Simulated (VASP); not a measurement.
# Sn3Pb5Se8 (R-3m) in VASP: further runs, part 2 of 2

VASP 6.6.1. The steps go on from the part before.

### Step 5. Band structure, TB-mBJ

POSCAR reads:

```
Sn3Pb5Se8                               
1.0
    0.0000000000      6.0480701554     -6.0480701554
   -6.0480701554     -0.0000000000     -6.0480701554
   -6.0486465227      6.0486465227      0.0005763673
  Sn              Pb              Se            
     3     5     8
Direct
     0.5000000000000000    0.5000000000000000    0.0000000000000000
     1.0000000000000000    0.5000000000000000    0.0000000000000000
     0.5000000000000000    1.0000000000000000    0.0000000000000000
     1.0000000000000000    1.0000000000000000    0.0000000000000000
     0.5000000000000000    0.5000000000000000    0.5000000000000000
     1.0000000000000000    0.5000000000000000    0.5000000000000000
     0.5000000000000000    1.0000000000000000    0.5000000000000000
     1.0000000000000000    1.0000000000000000    0.5000000000000000
     0.7499994581171673    0.7499994581171673    0.2444674358514445
     0.2555336479142208    0.7499994581171673    0.2444674358514445
     0.7499994581171673    0.2555336479142208    0.2444674358514445
     0.2527426972717519    0.2527426972717519    0.2417719081847443
     0.7472573027282481    0.7472573027282481    0.7582280918152556
     0.2500005418828327    0.7444663520857792    0.7555325641485554
     0.7444663520857792    0.2500005418828327    0.7555325641485554
     0.2500005418828327    0.2500005418828327    0.7555325641485554
```

INCAR.step1 reads:

```
SYSTEM = Sn3Pb5Se8
ALGO = Normal
EDIFF = 1E-5
ENCUT = 520
GGA = PE
ISIF = 2
ISMEAR = 0
KPAR = 4
LASPH = .True.
LCHARG = .False.
LREAL = .False.
LWAVE = .True.
NBANDS = 94
NELM = 80
PREC = Accurate
SIGMA = 0.03
```

INCAR.step2 reads:

```
SYSTEM = Sn3Pb5Se8
ALGO = Normal
EDIFF = 1E-6
ENCUT = 520
ISIF = 2
ISMEAR = 0
ISTART = 1
KPAR = 4
LASPH = .True.
LCHARG = .False.
LREAL = .False.
LWAVE = .False.
METAGGA = MBJ
NBANDS = 94
NELM = 80
PREC = Accurate
SIGMA = 0.03
```

KPOINTS reads:

```
k-points
0
Gamma
  6 6 5
  0 0 0
```

KPOINTS_OPT reads:

```
explicit points
6
Reciprocal
 0.0000000000  0.0000000000  0.0000000000 1
 0.3750000000  0.3750000000  0.7500000000 1
 0.5000000000  0.5000000000  0.5000000000 1
 0.6250000000  0.2500000000  0.6250000000 1
 0.5000000000  0.2500000000  0.7500000000 1
 0.5000000000  0.0000000000  0.5000000000 1
```

Potentials or basis: VASP PAW PBE potentials, release 64 (Sn_d, Pb_d, Se).

Command:

```bash
$ cat potpaw_PBE.64/Sn_d/POTCAR potpaw_PBE.64/Pb_d/POTCAR potpaw_PBE.64/Se/POTCAR > POTCAR
$ cp INCAR.step1 INCAR
$ mpirun -np 4 vasp_std > vasp.out
$ cp INCAR.step2 INCAR
$ mpirun -np 4 vasp_std > vasp.out
```

OUTCAR:

```text
SYSTEM = Sn3Pb5Se8
   EDIFF = 1E-6
   ENCUT = 520
   ISIF = 2
   ISMEAR = 0
   ISTART = 1
   LASPH = .True.
   LREAL = .False.
   METAGGA = MBJ
   NELM = 80
   PREC = Accurate

 ion  position               nearest neighbor table
   1  0.500  0.500  0.000-  10 2.99  11 2.99  14 2.99  15 2.99  12 2.99  13 2.99
   2  0.000  0.500  0.000-   9 2.99  16 2.99  14 2.99  11 2.99  12 2.99  13 2.99
   3  0.500  0.000  0.000-   9 2.99  16 2.99  15 2.99  10 2.99  12 2.99  13 2.99
   4  0.000  0.000  0.000-   9 3.02  10 3.02  11 3.02  14 3.02  15 3.02  16 3.02
   5  0.500  0.500  0.500-   9 3.02  16 3.02  11 3.02  14 3.02  15 3.02  10 3.02
   6  0.000  0.500  0.500-  12 3.06  13 3.06  10 3.06  15 3.06   9 3.06  16 3.06
[... 8 lines left out ...]
  15  0.744  0.250  0.756-   1 2.99   3 2.99   5 3.02   4 3.02   6 3.06   8 3.06
  16  0.250  0.250  0.756-   2 2.99   3 2.99   5 3.02   4 3.02   6 3.06   7 3.06

  LATTYP: Found a trigonal (rhomboedric) cell.
 ALAT       =     8.5540779658
 COS(alpha) =     0.5000952864

  Lattice vectors:

[... 233 lines left out ...]
 fundamental gap:      0.2314802580
 Fermi energy:         6.1511577044

 k-point     1 :       0.0000    0.0000    0.0000
  band No.  band energies     occupation
      1     -16.5780      2.00000
      2     -16.5725      2.00000
      3     -16.5725      2.00000
      4     -16.5641      2.00000
      5     -16.5641      2.00000
      6     -16.5624      2.00000
[... 2269 lines left out ...]
     91       9.2318      0.00000
     92       9.3030      0.00000

 [... further k-points ...]

 [bands above 92 left out]

------------------------ aborting loop because EDIFF is reached ----------------------------------------

  FORCE on cell =-STRESS in cart. coord.  units (eV):
  Direction    XX          YY          ZZ          XY          YZ          ZX
  --------------------------------------------------------------------------------------
  -------------------------------------------------------------------------------------
  Total     -431.8558652   -431.8558652   -431.8558652      0.0145480     -0.0145480      0.0145480
  in kB    -1563.5323524  -1563.5323524  -1563.5323524      0.0526710     -0.0526710      0.0526710
  external PRESSURE =   -1563.5323524 kB  Pullay stress =       0.0000000 kB

 VOLUME and BASIS-vectors are now :
 -----------------------------------------------------------------------------
  energy-cutoff  :      520.00
  volume of cell :      442.53
      direct lattice vectors                 reciprocal lattice vectors
     0.000000000  6.048070155 -6.048070155     0.082667060  0.082674937 -0.082667060
    -6.048070155  0.000000000 -6.048070155    -0.082674937 -0.082667060 -0.082667060
    -6.048646523  6.048646523  0.000576367    -0.082659183  0.082659183  0.082659183

 POSITION                                       TOTAL-FORCE (eV/Angst)
 -----------------------------------------------------------------------------------
     -3.02404      3.02404     -6.04807        -0.000000      0.000000     -0.000000
     -3.02404      0.00000     -3.02404        -0.000000      0.000000      0.000000
      0.00000      3.02404     -3.02404        -0.000000      0.000000      0.000000
      0.00000      0.00000      0.00000        -0.000000      0.000000      0.000000
     -6.04836      6.04836     -6.04778        -0.000000      0.000000      0.000000
     -6.04836      3.02432     -3.02375        -0.000000      0.000000      0.000000
[... 8 lines left out ...]
     -6.08197      9.07253     -6.01417         0.036759      0.000089     -0.036759
     -6.08197      6.08197     -3.02361         0.036759     -0.036759      0.000089
 -----------------------------------------------------------------------------------
    total drift:                               -0.000000      0.000000     -0.000000

  FREE ENERGIE OF THE ION-ELECTRON SYSTEM (eV)
  ---------------------------------------------------
  free  energy   TOTEN  =      7615.1609270468 eV

  energy  without entropy=     7615.1609270469  energy(sigma->0) =     7615.16092705
```

OUTCAR.step1:

```text
SYSTEM = Sn3Pb5Se8
   EDIFF = 1E-5
   ENCUT = 520
   GGA = PE
   ISIF = 2
[... 2575 lines left out ...]
     -6.04836      6.04836     -6.04778        -0.000000      0.000000      0.000000
     -6.04836      3.02432     -3.02375        -0.000000      0.000000      0.000000
[... 8 lines left out ...]
     -6.08197      9.07253     -6.01417        -0.004089     -0.000010      0.004089
     -6.08197      6.08197     -3.02361        -0.004089      0.004089     -0.000010
 -----------------------------------------------------------------------------------
    total drift:                               -0.000000      0.000000     -0.000000

  FREE ENERGIE OF THE ION-ELECTRON SYSTEM (eV)
  ---------------------------------------------------
  free  energy   TOTEN  =       -65.3475916218 eV

  energy  without entropy=      -65.3473149964  energy(sigma->0) =      -65.34745331
```

Wall time 42 min (4 MPI ranks of Intel Xeon Platinum 8259CL at 2.50GHz (Skylake/Cascade Lake), shared host); peak memory 2.6 GiB.

What came out:

```yaml
Band_gap_on_the_k_mesh: 0.23 eV, direct
Band_gap_along_the_path: 0.23 eV, direct
```

Caveat: the PAW data sets were made with another functional, which shifts forces and pressure a little; spin-orbit coupling is left out, which as a rule narrows the gap of such compounds by several tenths of an eV.

### Step 6. Band structure, TB-mBJ, spin-orbit coupling, no magnetisation

POSCAR is that of step 5.

INCAR.step1 reads:

```
SYSTEM = Sn3Pb5Se8
ALGO = Normal
EDIFF = 1E-5
ENCUT = 520
GGA = PE
GGA_COMPAT = .False.
ISIF = 2
ISMEAR = 0
LASPH = .True.
LCHARG = .False.
LORBIT = 11
LREAL = .False.
LSORBIT = .True.
LWAVE = .True.
MAGMOM = 0 0 0 0 0 0 0 0 0 0 0 0 0 0 0 0 0 0 0 0 0 0 0 0 0 0 0 0 0 0 0 0 0 0 0 0 0 0 0 0 0 0 0 0 0 0 0 0
NBANDS = 188
NELM = 80
PREC = Accurate
SIGMA = 0.03
```

INCAR.step2 reads:

```
SYSTEM = Sn3Pb5Se8
ALGO = Normal
EDIFF = 1E-6
ENCUT = 520
GGA_COMPAT = .False.
ISIF = 2
ISMEAR = 0
ISTART = 1
LASPH = .True.
LCHARG = .False.
LORBIT = 11
LREAL = .False.
LSORBIT = .True.
LWAVE = .False.
MAGMOM = 0 0 0 0 0 0 0 0 0 0 0 0 0 0 0 0 0 0 0 0 0 0 0 0 0 0 0 0 0 0 0 0 0 0 0 0 0 0 0 0 0 0 0 0 0 0 0 0
METAGGA = MBJ
NBANDS = 188
NELM = 80
PREC = Accurate
SIGMA = 0.03
```

KPOINTS reads:

```
k-points
0
Gamma
  3 3 3
  0 0 0
```

KPOINTS_OPT is that of step 5.

Potentials or basis: VASP PAW PBE potentials, release 64 (Sn_d, Pb_d, Se).

Command:

```bash
$ cat potpaw_PBE.64/Sn_d/POTCAR potpaw_PBE.64/Pb_d/POTCAR potpaw_PBE.64/Se/POTCAR > POTCAR
$ cp INCAR.step1 INCAR
$ mpirun -np 4 vasp_ncl > vasp.out
$ cp INCAR.step2 INCAR
$ mpirun -np 4 vasp_ncl > vasp.out
```

It took 65 min on 4 MPI ranks of Intel Xeon Platinum 8259CL at 2.50GHz (Skylake/Cascade Lake), shared host; peak memory 0.86 GiB.

Results (log left out):

```
Valence electrons inside the program's atomic spheres : Sn 11.86; Pb 11.74, 11.73; Se 4.11, 4.10
```

Caveat: the PAW data sets were made with another functional, which shifts forces and pressure a little.

### Step 7. Summary

| level | spin | k mesh | pressure (GPa) | largest force (eV/Å) |
| --- | --- | --- | --- | --- |
| PBEsol | off | 6 × 6 × 5 | 0.0 | - |
| PBEsol | SOC, no magnetisation | 3 × 3 × 3 | -0.6 | 0.03 |
| r2SCAN | off | 6 × 6 × 5 | 2.0 | 0.01 |
| TB-mBJ | off | 6 × 6 × 5 | - | - |
| TB-mBJ | SOC, no magnetisation | 3 × 3 × 3 | - | - |

Alike in all rows: task band structure; potentials or basis VASP PAW PBE potentials, release 64 (Sn_d, Pb_d, Se); cell as given; cutoff (eV) 520; smearing gaussian 0.03 eV.

The pressure there spans -0.6 GPa (PBEsol) to 2.0 GPa (r2SCAN); a positive pressure means that this level wants a larger cell, a negative one a smaller.

Caveats: the PAW data sets were made with another functional, which shifts forces and pressure a little; spin-orbit coupling is left out, which moves the levels of the heavy elements (some runs); spin-orbit coupling is left out, which as a rule narrows the gap of such compounds by several tenths of an eV (some runs).

Absolute energies hang on the potentials; compare differences alone.
